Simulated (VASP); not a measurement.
Level of theory: LDA (Ceperley-Alder, Perdew-Zunger), VASP's LDA PAW potentials (set 64) (plane waves; VASP).

VASP ran on this input.

INCAR:
```
SYSTEM = AlPt3
PREC = Accurate; ENCUT = 400; LREAL = .FALSE.
LASPH = .TRUE.; ICHARG = 11
EDIFF = 1E-7; NELM = 100; ALGO = Normal
LMAXMIX = 6
ISMEAR = 0; SIGMA = 0.05
LWAVE = .FALSE.; LCHARG = .FALSE.; LORBIT = 11
```

KPOINTS:
```
k-points along high-symmetry lines
15
Line-mode
Reciprocal
  0.000000   0.000000   0.000000 ! GAMMA
  0.000000   0.500000   0.000000 ! X

  0.000000   0.500000   0.000000 ! X
  0.500000   0.500000   0.000000 ! M

  0.500000   0.500000   0.000000 ! M
  0.000000   0.000000   0.000000 ! GAMMA

  0.000000   0.000000   0.000000 ! GAMMA
  0.500000   0.500000   0.500000 ! R

  0.500000   0.500000   0.500000 ! R
  0.000000   0.500000   0.000000 ! X

  0.500000   0.500000   0.500000 ! R
  0.500000   0.500000   0.000000 ! M
```

**POSCAR**
```
AlPt3
3.8540010
  1.0000000200   0.0000000000   0.0000000000
  0.0000000000   1.0000000200   0.0000000000
  0.0000000000   0.0000000000   1.0000000200
Al Pt
1 3
Direct
  0.0000000000   0.0000000000   0.0000000000
  0.0000000000   0.5000000000   0.5000000000
  0.5000000000   0.0000000000   0.5000000000
  0.5000000000   0.5000000000   0.0000000000
```

POTCAR, in this order: Al Pt (LDA.64 set). Program: vasp_std. Read from the step before: CHGCAR.

Output of the run:

OSZICAR:
```
       N       E                     dE             d eps       ncg     rms          rms(c)
DAV:   1     0.151287053723E+03    0.15129E+03   -0.13670E+04  3664   0.121E+03
DAV:   2    -0.218499709360E+02   -0.17314E+03   -0.16338E+03  4108   0.274E+02
DAV:   3    -0.274547009310E+02   -0.56047E+01   -0.53714E+01  4176   0.459E+01
DAV:   4    -0.275321692338E+02   -0.77468E-01   -0.76999E-01  3992   0.549E+00
DAV:   5    -0.275334171602E+02   -0.12479E-02   -0.12475E-02  4152   0.703E-01
DAV:   6    -0.275334519355E+02   -0.34775E-04   -0.34774E-04  4068   0.107E-01
DAV:   7    -0.275334530581E+02   -0.11226E-05   -0.11220E-05  4184   0.172E-02
DAV:   8    -0.275334531043E+02   -0.46199E-07   -0.46544E-07  3324   0.304E-03
   1 F= -.27533453E+02 E0= -.27528258E+02  d E =-.103906E-01
```

File OUTCAR:
```
 val. band max:       11.4138178135   @ k =   0.4286   0.4286   0.4286

 cond. band min:      11.4282227201   @ k =   0.5000   0.5000   0.4643



 k-point     1 :       0.0000    0.0000    0.0000
  band No.  band energies     occupation
      1       0.2826      2.00000
      2       3.6018      2.00000
      3       4.9978      2.00000
      4       4.9978      2.00000
      5       4.9978      2.00000
      6       5.0275      2.00000
      7       5.0275      2.00000
      8       8.6484      2.00000
      9       8.6484      2.00000
     10       8.6484      2.00000
     11      10.2987      2.00000
     12      10.2987      2.00000
     13      11.3792      1.67751
     14      11.3902      1.50097
     15      11.3902      1.50097
     16      11.3902      1.50097
     17      11.8916      0.00000
     18      11.8916      0.00000
     19      11.8916      0.00000
     20      17.5737      0.00000

 k-point     2 :       0.0000    0.0357    0.0000
  band No.  band energies     occupation
      1       0.2991      2.00000
      2       3.6133      2.00000
      3       5.0028      2.00000
      4       5.0063      2.00000
      5       5.0063      2.00000
      6       5.0250      2.00000
      7       5.0424      2.00000
      8       8.6323      2.00000
      9       8.6323      2.00000
     10       8.6395      2.00000
     11      10.2745      2.00000
     12      10.2992      2.00000
     13      11.2801      1.99985
     14      11.2801      1.99985
     15      11.3313      1.98095
     16      11.3626      1.85529
     17      11.8916      0.00000
     18      12.0133      0.00000
     19      12.0133      0.00000
     20      17.5991      0.00000

 k-point     3 :       0.0000    0.0714    0.0000
  band No.  band energies     occupation
      1       0.3485      2.00000
      2       3.6474      2.00000
      3       5.0169      2.00000
      4       5.0175      2.00000
      5       5.0315      2.00000
      6       5.0315      2.00000
...
```

The density is held fixed in this step, so its total energy and stress have no physical meaning. Unless said otherwise, spin-orbit coupling is left out, though it shifts the bands of the heavy elements here.

The structure comes from a computed database's AlPt3 entry (Pm-3m); how it stands against other phases isn't given here. It was relaxed first. The electron count is odd and the run is not spin-polarised, which forces a metal.
